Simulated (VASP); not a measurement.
**MoS2 (relaxed from the 3R-MoS2 structure, space group R3m): computed properties**

Computed with r2SCAN meta-GGA, VASP's PBE PAW potentials (set 64) (plane waves; VASP).

For MoS2, the space group comes out as R3m (160). The cell is a = b = 3.183 Å, c = 19.268 Å, α = β = 90.00°, γ = 120.00° and the volume per atom is 18.79 Å^3/atom. The band gap (over mesh and band path) is 1.14 eV, the smallest direct gap (over mesh and band path) comes out as 1.77 eV and the density comes out as 4.72 g/cm³.

Space group R3m, hexagonal axes (No. 160); a = b = 3.1834 Å, c = 19.2682 Å, α = β = 90.00°, γ = 120.00°

| atom | site | symmetry | x | y | z |
|---|---|---|---|---|---|
| Mo | 3a | 3m | 0.0000 | 0.0000 | 0.0000 |
| S | 3a | 3m | 0.0000 | 0.0000 | 0.7472 |
| S | 3a | 3m | 0.0000 | 0.0000 | 0.5861 |
(The calculation used a cell of 3 atoms; values per cell refer to that cell.)

This is the 3R polytype of MoS2 (R3m), a known layered phase. It was relaxed first, which changed the volume by +6 %. No dispersion correction was added to r2SCAN, so the spacing between the layers, and with it c and the volume, tends to come out too large. Symmetry was kept, so distortions that lower it aren't found.
